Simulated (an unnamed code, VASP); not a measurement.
# SnGe in two plane-wave programs

One calculation is typed for both programs; each brings its own data sets. How far apart do they land? The two relaxations start from unlike cells of this crystal (the structure described is the unnamed code's start), so only their ends are compared.

Calculated with the unnamed code; plane waves, with VASP 6.6.1 beside it; PBEsol.

**1. The starting structure**

The structure is orthorhombic, space group Ama2 (No. 40). Conventional cell: a = 4.001 Å, b = 11.316 Å, c = 8.002 Å, α = 90.00°, β = 90.00°, γ = 90.00°. Nearest to Sn lie 1 Sn at 2.45 Å and 3 Ge at 2.45 Å. Nearest to Sn lie 3 Sn at 2.45 Å and 1 Ge at 2.45 Å. Nearest to Ge lie 1 Ge at 2.45 Å and 3 Sn at 2.45 Å. Ge has 3 Ge at 2.45 Å and 1 Sn at 2.45 Å nearest. Farther neighbours are not listed.

Coordinates:

```
Sn Ge
1.0
     0.00000    5.65800    5.65800
     5.65800    0.00000    5.65800
     5.65800    5.65800    0.00000
Sn Ge
8 8
Direct
  0.25000 0.25000 0.25000
  0.25000 0.25000 0.75000
  0.25000 0.75000 0.25000
  0.37500 0.87500 0.37500
  0.25000 0.75000 0.75000
  0.37500 0.87500 0.87500
  0.87500 0.87500 0.37500
  0.87500 0.87500 0.87500
  0.37500 0.37500 0.37500
  0.37500 0.37500 0.87500
  0.75000 0.25000 0.25000
  0.87500 0.37500 0.37500
  0.75000 0.25000 0.75000
  0.87500 0.37500 0.87500
  0.75000 0.75000 0.25000
  0.75000 0.75000 0.75000
```

**2. VASP: relaxation of cell and atoms, PBEsol**

The relaxed volume is the usual yardstick between codes: in a stiff, nearly cubic crystal its relative difference is about their pressure difference at one cell divided by the bulk modulus.

Lines of VASP's logs that name or quote its potential files are left out.

Contents of INCAR:

```
SYSTEM = SnGe
PREC = Accurate
ENCUT = 500
EDIFF = 1E-07
NELM = 120
ISMEAR = -1
SIGMA = 0.02
LREAL = .FALSE.
ALGO = Normal
GGA = PS
NBANDS = 138
LORBIT = 11
LWAVE = .FALSE.
LCHARG = .FALSE.
ISIF = 3
IBRION = 2
NSW = 80
EDIFFG = -0.005
LASPH = .TRUE.
GGA_COMPAT = .FALSE.
NELMIN = 4
KPAR = 4
```

Contents of POSCAR:

```
SnGe
1.0
   -0.0383517610      6.1158846061      6.1378928457
    6.1158846061     -0.0383517610      6.1378928457
    6.0775328452      6.0775328452      0.0000000000
Sn Ge
8 8
Direct
    0.2433410404      0.2644543492      0.2461023052
    0.2433410404      0.2644543492      0.7461023052
    0.2511987923      0.7344667140      0.2571672468
    0.3905332860      0.8738012077      0.3678327532
    0.2511987923      0.7344667140      0.7571672468
    0.3905332860      0.8738012077      0.8678327532
    0.8605456508      0.8816589596      0.3788976948
    0.8605456508      0.8816589596      0.8788976948
    0.3915955271      0.3687266341      0.3698389194
    0.3915955271      0.3687266341      0.8698389194
    0.7450554887      0.2635431512      0.2457006801
    0.8614568488      0.3799445113      0.3792993199
    0.7450554887      0.2635431512      0.7457006801
    0.8614568488      0.3799445113      0.8792993199
    0.7562733659      0.7334044729      0.2551610806
    0.7562733659      0.7334044729      0.7551610806
```

Contents of KPOINTS:

```
Automatic mesh
0
Gamma
4 4 4
0 0 0
```

The projector-augmented-wave data sets are Sn_d and Ge_d (PBE family, release 64).

Run with:

```bash
mpirun -np 4 vasp_std
```

Numbers of over 12 decimals in the logs are rounded to 6 here.

Output:

```text
[banner, memory and clock lines left out]
running    4 mpi-ranks, on    1 nodes
 distrk:  each k-point on    1 cores,    4 groups
 distr:  one band on    1 cores,    1 groups

 POSCAR found type information on POSCAR SnGe
 POSCAR found :  2 types and      16 ions
|                                                                             |
|               ----> ADVICE to this user running VASP <----                  |
|                                                                             |
|     You enforced a specific xc type in the INCAR file but a different       |
|     [... a line on the potential file left out ...]
|     I HOPE YOU KNOW WHAT YOU ARE DOING!                                     |
|                                                                             |

 LDA part: xc-table for (Slater+PW92), standard interpolation
 POSCAR, INCAR and KPOINTS ok, starting setup
 FFT: planning ... GRIDC
 FFT: planning ... GRID_SOFT
 FFT: planning ... GRID
 WAVECAR not read
 entering main loop
       N       E                     dE             d eps       ncg     rms          rms(c)
DAV:   1     0.312170348674E+04    0.31217E+04   -0.96443E+04  6032   0.342E+03
DAV:   2     0.748062561646E+03   -0.23736E+04   -0.22562E+04  4968   0.103E+03
DAV:   3     0.263450509817E+02   -0.72172E+03   -0.68916E+03  5024   0.306E+02
DAV:   4    -0.681208839909E+02   -0.94466E+02   -0.91010E+02  5640   0.119E+02
DAV:   5    -0.731203669002E+02   -0.49995E+01   -0.49329E+01  5560   0.297E+01    0.979E+00
DAV:   6    -0.724374757096E+02    0.68289E+00   -0.18102E+00  8216   0.111E+01    0.500E+00
DAV:   7    -0.721791888958E+02    0.25829E+00   -0.10236E+00  5488   0.579E+00    0.825E-01
DAV:   8    -0.721824436145E+02   -0.32547E-02   -0.18656E-01  5640   0.424E+00    0.416E-01
DAV:   9    -0.721853570617E+02   -0.29134E-02   -0.28514E-02  6632   0.914E-01    0.213E-01
DAV:  10    -0.721862668737E+02   -0.90981E-03   -0.26551E-03  6976   0.506E-01    0.657E-02
DAV:  11    -0.721865477445E+02   -0.28087E-03   -0.94379E-04  5552   0.249E-01    0.221E-02
DAV:  12    -0.721865500589E+02   -0.23144E-05   -0.14636E-04  6752   0.745E-02    0.964E-03
DAV:  13    -0.721865576178E+02   -0.75589E-05   -0.32813E-05  5416   0.380E-02    0.436E-03
DAV:  14    -0.721865589532E+02   -0.13354E-05   -0.32682E-06  6656   0.136E-02    0.134E-03
DAV:  15    -0.721865590552E+02   -0.10198E-06   -0.62293E-07  4952   0.415E-03    0.710E-04
DAV:  16    -0.721865590730E+02   -0.17826E-07   -0.18355E-07  3704   0.479E-03
   1 F= -.72186559E+02 E0= -.72184372E+02  d E =-.721866E+02
 curvature:   0.00 expect dE= 0.000E+00 dE for cont linesearch  0.000E+00
 trial: gam= 0.00000 g(F)=  0.534E-05 g(S)=  0.708E-03 ort = 0.000E+00 (trialstep = 0.100E+01)
 search vector abs. value=  0.713E-03
 bond charge predicted
       N       E                     dE             d eps       ncg     rms          rms(c)
DAV:   1    -0.722023606520E+02   -0.15802E-01   -0.28380E-01  6408   0.373E+00    0.705E-01
DAV:   2    -0.721903921279E+02    0.11969E-01   -0.20673E-02  6128   0.996E-01    0.337E-01
DAV:   3    -0.721870761136E+02    0.33160E-02   -0.85253E-03  6208   0.580E-01    0.753E-02
DAV:   4    -0.721868439052E+02    0.23221E-03   -0.67866E-04  5926   0.166E-01    0.295E-02
DAV:   5    -0.721868230742E+02    0.20831E-04   -0.48228E-05  7144   0.383E-02    0.143E-02
DAV:   6    -0.721868218063E+02    0.12679E-05   -0.30381E-06  5806   0.103E-02    0.319E-03
DAV:   7    -0.721868209304E+02    0.87591E-06   -0.84166E-07  5520   0.719E-03    0.872E-04
DAV:   8    -0.721868208339E+02    0.96465E-07   -0.91293E-08  2992   0.200E-03
   2 F= -.72186821E+02 E0= -.72184642E+02  d E =-.261761E-03
 trial-energy change:   -0.000262  1 .order   -0.000239   -0.000713    0.000235
 step:   0.7770(harm=  0.7523)  dis= 0.00012  next Energy=   -72.186847 (dE=-0.288E-03)
 bond charge predicted
       N       E                     dE             d eps       ncg     rms          rms(c)
DAV:   1    -0.721876132487E+02   -0.79232E-03   -0.14069E-02  6400   0.827E-01    0.157E-01
DAV:   2    -0.721870074700E+02    0.60578E-03   -0.10330E-03  6112   0.223E-01    0.752E-02
DAV:   3    -0.721868460192E+02    0.16145E-03   -0.42150E-04  6192   0.129E-01    0.169E-02
DAV:   4    -0.721868426978E+02    0.33214E-05   -0.33285E-05  5900   0.368E-02    0.660E-03
DAV:   5    -0.721868435878E+02   -0.89005E-06   -0.23546E-06  7006   0.834E-03    0.318E-03
DAV:   6    -0.721868437964E+02   -0.20857E-06   -0.12753E-07  3260   0.226E-03    0.684E-04
DAV:   7    -0.721868439506E+02   -0.15421E-06   -0.58131E-08  2730   0.186E-03    0.205E-04
DAV:   8    -0.721868439856E+02   -0.35005E-07   -0.13997E-08  2656   0.729E-04
   3 F= -.72186844E+02 E0= -.72184663E+02  d E =-.284913E-03
 curvature:  -0.37 expect dE=-0.349E-05 dE for cont linesearch -0.666E-06
 trial: gam= 0.00000 g(F)=  0.681E-05 g(S)=  0.257E-05 ort =-0.357E-04 (trialstep = 0.955E+00)
 search vector abs. value=  0.938E-05
 reached required accuracy - stopping structural energy minimisation
```

From OUTCAR (step 2):

```text
ion  position               nearest neighbor table
   1  0.243  0.264  0.246-   9 2.66  10 2.66  12 2.71   4 2.78
   2  0.243  0.264  0.746-  10 2.66   9 2.66  14 2.71   6 2.78
   3  0.251  0.734  0.257-   9 2.60   6 2.75   4 2.75   7 2.78
   4  0.391  0.874  0.368-  15 2.60   5 2.75   3 2.75   1 2.78
   5  0.251  0.734  0.757-  10 2.60   4 2.75   6 2.75   8 2.78
   6  0.391  0.874  0.868-  16 2.60   3 2.75   5 2.75   2 2.78
   7  0.861  0.882  0.379-  15 2.66  16 2.66  11 2.71   3 2.78
   8  0.861  0.882  0.879-  16 2.66  15 2.66  13 2.71   5 2.78
   9  0.392  0.369  0.370-  11 2.51   3 2.60   1 2.66   2 2.66
  10  0.392  0.369  0.870-  13 2.51   5 2.60   2 2.66   1 2.66
  11  0.745  0.264  0.246-   9 2.51  12 2.58  14 2.58   7 2.71
  12  0.861  0.380  0.379-  15 2.51  11 2.58  13 2.58   1 2.71
  13  0.745  0.264  0.746-  10 2.51  14 2.58  12 2.58   8 2.71
  14  0.861  0.380  0.879-  16 2.51  13 2.58  11 2.58   2 2.71
  15  0.756  0.733  0.255-  12 2.51   4 2.60   7 2.66   8 2.66
  16  0.756  0.733  0.755-  14 2.51   6 2.60   8 2.66   7 2.66

  LATTYP: Found a body centered orthorhombic cell.
 ALAT       =     8.5949293754
 B/A-ratio  =     1.0126208321
 C/A-ratio  =     1.4282590531

 Subroutine GETGRP returns: Found  4 space group operations
 (whereof  2 operations were pure point group operations)

The static configuration has the point symmetry C_1h.
 The point group associated with its full space group is C_2v.

 Found     18 irreducible k-points:

   k-points           NKPTS =     18   k-points in BZ     NKDIM =     18   number of bands    NBANDS=    138

   dimension x,y,z NGX =    64 NGY =   64 NGZ =   64
   dimension x,y,z NGXF=   128 NGYF=  128 NGZF=  128

   ENCUT  =  500.0 eV  36.75 Ry    6.06 a.u.  15.80 15.80 15.67*2*pi/ulx,y,z

   NELECT =     224.0000    total number of electrons

 k-points in reciprocal lattice and weights: Automatic mesh
   0.00000000  0.00000000  0.00000000       0.016
   0.25000000  0.00000000  0.00000000       0.062
   0.50000000  0.00000000  0.00000000       0.031
   0.25000000  0.25000000  0.00000000       0.031
   0.50000000  0.25000000  0.00000000       0.062
  -0.25000000  0.25000000  0.00000000       0.031
   0.50000000  0.50000000  0.00000000       0.016
   0.00000000  0.00000000  0.25000000       0.062
   0.25000000  0.00000000  0.25000000       0.062
[...]
0.25000000  0.25000000  0.50000000       0.031
  -0.25000000  0.25000000  0.50000000       0.031

 average (electrostatic) potential at core
       1-101.7337       2-101.7337       3-101.5177       4-101.5177       5-101.5177
       6-101.5177       7-101.7337       8-101.7337       9 -73.8510      10 -73.8510
      11 -74.0908      12 -74.0908      13 -74.0908      14 -74.0908      15 -73.8510
      16 -73.8510

 E-fermi :   5.0021

 k-point     1 :       0.0000    0.0000    0.0000
  band No.  band energies     occupation
    ...
    109       4.0018      2.00000
    110       4.0018      2.00000
    111       4.8564      1.99863
    112       4.8564      1.99863
    113       5.0110      0.78002
    114       5.1416      0.00187
    115       5.2806      0.00000
    116       5.4848      0.00000
    117       5.5383      0.00000
    118       5.7325      0.00000
    ...

 k-point     2 :       0.2500    0.0000    0.0000
  band No.  band energies     occupation
    ...
    108       3.7244      2.00000
    109       3.8703      2.00000
    110       4.0366      2.00000
    111       4.7471      1.99999
    112       4.9679      1.69265
    113       5.1932      0.00014
    114       5.6885      0.00000
    115       5.7051      0.00000
    116       5.7899      0.00000
    117       5.9692      0.00000
    ...

 k-point     3 :       0.5000    0.0000    0.0000
  band No.  band energies     occupation
    ...
    109       4.0017      2.00000
    110       4.1772      2.00000
    111       4.6819      2.00000
    112       4.7808      1.99997
    113       4.8984      1.98886
    114       5.9453      0.00000
    115       5.9917      0.00000
    116       6.0677      0.00000
    117       6.1258      0.00000
    118       6.6997      0.00000
    ...

  Total       -0.0140385     -0.0140385     -0.0180665      0.0081404      0.0000000      0.0000000
  in kB       -0.0488907     -0.0488907     -0.0629190      0.0283501      0.0000000      0.0000000
  external PRESSURE =      -0.0535668 kB  Pullay stress =       0.0000000 kB

  energy-cutoff  :      500.00
  volume of cell :      460.05
      direct lattice vectors                 reciprocal lattice vectors
    -0.038575649  6.119851764  6.141990717    -0.081189558  0.081189558  0.081406831
     6.119851764 -0.038575649  6.141990717     0.081189558 -0.081189558  0.081406831
     6.081276116  6.081276116 -0.000000000     0.082219585  0.082219585 -0.081406831

 POSITION                                       TOTAL-FORCE (eV/Angst)
 -----------------------------------------------------------------------------------
      3.10566      2.97562      3.11896        -0.001429      0.001429      0.002087
      6.14630      6.01626      3.11896        -0.001429      0.001429      0.002087
      6.04905      3.07286      6.05407        -0.000071      0.000071      0.002396
      7.56937      4.59318      7.76541        -0.000071      0.000071     -0.002396
      9.08969      6.11350      6.05407        -0.000071      0.000071      0.002396
     10.61001      7.63382      7.76541        -0.000071      0.000071     -0.002396
      7.66662      7.53657     10.70052        -0.001429      0.001429     -0.002087
     10.70725     10.57721     10.70052        -0.001429      0.001429     -0.002087
      4.49055      4.63136      4.66998         0.001848     -0.001848      0.003630
      7.53119      7.67200      4.66998         0.001848     -0.001848      0.003630
      3.07824      6.04367      6.19488        -0.000348      0.000348     -0.000914
      4.59856      7.56399      7.62460        -0.000348      0.000348      0.000914
      6.11888      9.08431      6.19488        -0.000348      0.000348     -0.000914
      7.63920     10.60463      7.62460        -0.000348      0.000348      0.000914
      6.01087      6.15168      9.14950         0.001848     -0.001848     -0.003630
      9.05151      9.19232      9.14950         0.001848     -0.001848     -0.003630
 -----------------------------------------------------------------------------------
    total drift:                               -0.002119      0.002119     -0.000000

  FREE ENERGIE OF THE ION-ELECTRON SYSTEM (eV)
  ---------------------------------------------------
  free  energy   TOTEN  =       -72.1868439856 eV

  energy  without entropy=      -72.1824819453  energy(sigma->0) =      -72.18466297

 reached required accuracy - stopping structural energy minimisation

 total charge
# of ion       s       p       d       tot
------------------------------------------
    1        1.160   1.197   9.982  12.339
    2        1.160   1.197   9.982  12.339
    3        1.156   1.284   9.982  12.422
    4        1.156   1.284   9.982  12.422
    5        1.156   1.284   9.982  12.422
    6        1.156   1.284   9.982  12.422
    7        1.160   1.197   9.982  12.339
    8        1.160   1.197   9.982  12.339
    9        1.150   1.194  10.005  12.349
   10        1.150   1.194  10.005  12.349
   11        1.162   1.110  10.004  12.276
   12        1.162   1.110  10.004  12.276
   13        1.162   1.110  10.004  12.276
   14        1.162   1.110  10.004  12.276
   15        1.150   1.194  10.005  12.349
   16        1.150   1.194  10.005  12.349
--------------------------------------------------
tot         18.513  19.135 159.896 197.544

[... 3 further parts left out ...]
```

CONTCAR:

```
SnGe
   1.00000000000000
    -0.0385756488427024    6.1198517644835508    6.1419907171787465
     6.1198517644835508   -0.0385756488427024    6.1419907171787465
     6.0812761157409776    6.0812761157409776   -0.0000000000000661
  Sn              Ge
     8     8
Direct
     0.2433463765564068    0.2644622958515677    0.2460956637960092
     0.2433463765564068    0.2644622958515677    0.7460956637960092
     0.2512068496445741    0.7344787871847660    0.2571571815353326
     0.3905212128152339    0.8737931503554258    0.3678428184646674
     0.2512068496445741    0.7344787871847660    0.7571571815353325
     0.3905212128152339    0.8737931503554258    0.8678428184646675
     0.8605377041484323    0.8816536234435932    0.3789043362039908
     0.8605377041484323    0.8816536234435932    0.8789043362039908
     0.3915998510243241    0.3687361420484744    0.3698320034636043
     0.3915998510243241    0.3687361420484744    0.8698320034636042
     0.7450678225474147    0.2635436746879116    0.2456942514323342
     0.8614563253120884    0.3799321774525853    0.3793057485676658
     0.7450678225474147    0.2635436746879116    0.7456942514323343
     0.8614563253120884    0.3799321774525853    0.8793057485676657
     0.7562638579515255    0.7334001489756758    0.2551679965363957
     0.7562638579515255    0.7334001489756758    0.7551679965363958
```

The k-mesh is coarse for a metal. The run keeps the 4 symmetry operations of its start, so it cannot find a distortion of lower symmetry.

[end of part 1 of 2]

[Lines on the potential files, build, host, timing and source positions are cut from VASP's logs without a mark.]

[Logs are printed without paths, hosts, clocks, repeated set-up lines and the standing remarks that a program may print on its own settings, such as how far it seeks lower states.]

[Hosts, paths, dates, database ids (printed as entryN), source tags and the programs' standing remarks are cut or masked in the printed files.]

[VASP runs that did not converge can be left out without a line of their own.]
